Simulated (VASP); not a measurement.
Crystal: HWCl6.

```
H W Cl
1.0
     4.38875    2.53384    2.79307
    -4.38875    2.53384    2.79307
     0.00000   -5.06769    2.79307
H W Cl
1 1 6
Direct
  0.50000 0.50000 0.50000
  0.00000 0.00000 0.00000
  0.72253 0.07326 0.72253
  0.07326 0.72253 0.72253
  0.27747 0.27747 0.92674
  0.92674 0.27747 0.27747
  0.27747 0.92674 0.27747
  0.72253 0.72253 0.07326
```

The cell was built by a generator and needn't be a form met in nature.

* Program: VASP 6.6.1
* Task: relaxation of cell and atoms
* Functional: PBE
* Potentials or basis: VASP PAW PBE potentials, release 64 (H, W_sv, Cl)
* Cutoff: 520 eV
* k mesh: 3 × 3 × 3
* Occupations: gaussian, width 0.15 eV
* Spin: no spin polarisation

At the start: pressure 8.4 GPa; volume 23.30 Å³/atom.

Task: Where does the relaxation end?

Result: Over 15 steps the energy falls by 89.8 meV/atom and the volume is 30.94 Å³/atom (+32.8 %); space group R-3m (No. 166, to 0.05 Å).

Step by step:
```
step  energy change (eV)  largest force (eV/Å)  pressure (GPa)  volume (Å³)
   1              0.0000                1.6544            8.42       186.36
   2              0.2818                2.0537           -6.24       221.36
   3             -0.4941                0.4401            0.19       200.33
   4             -0.4946                0.4160            0.33       199.95
   5             -0.4946                0.3913            0.46       199.67
   6             -0.5585                0.2836            0.47       202.31
   7             -0.6054                0.2279            0.52       207.05
   8             -0.6349                0.2065            0.33       211.11
   9             -0.6911                0.1435           -0.01       223.62
  10             -0.7020                0.1107           -0.17       250.10
  11             -0.7093                0.0781           -0.10       242.85
  12             -0.7115                0.2316            0.53       248.09
  13             -0.7158                0.0889            0.22       245.67
  14             -0.7034                0.2825           -0.83       252.27
  15             -0.7181                0.0327           -0.10       247.51
```

Final structure:
```xyz
8
Lattice="4.9403 2.8523 2.9274 -4.9403 2.8523 2.9274 0.0000 -5.7046 2.9274" Properties=species:S:1:pos:R:3 pbc="T T T"
H     0.0000    0.0000    4.3911
W     0.0000    0.0000    0.0000
Cl    3.3102   -1.9112    4.5223
Cl   -3.3102   -1.9112    4.5223
Cl    0.0000   -3.8223    4.2599
Cl    3.3102    1.9112    4.2599
Cl   -3.3102    1.9112    4.2599
Cl    0.0000    3.8223    4.5223
```

Caveat: the k mesh is coarse (spacing up to 0.37 Å⁻¹), so the values aren't converged; the volume moved by over 15 % at a fixed basis, so the end points are rough; an odd number of electrons without spin polarisation forces a metal; a magnetic or distorted state may lie lower; the relaxation stopped at a loose force limit of 0.08 eV/Å, so its end isn't a converged minimum.

Run time: the PBE cell relaxation behind this (8 atoms in its input) took 4 min (wall time) on one MPI rank of Intel Xeon Platinum 8375C (Ice Lake). Command: `mpirun -np 1 vasp_std > vasp.out`. The host was shared, so the time is rough.
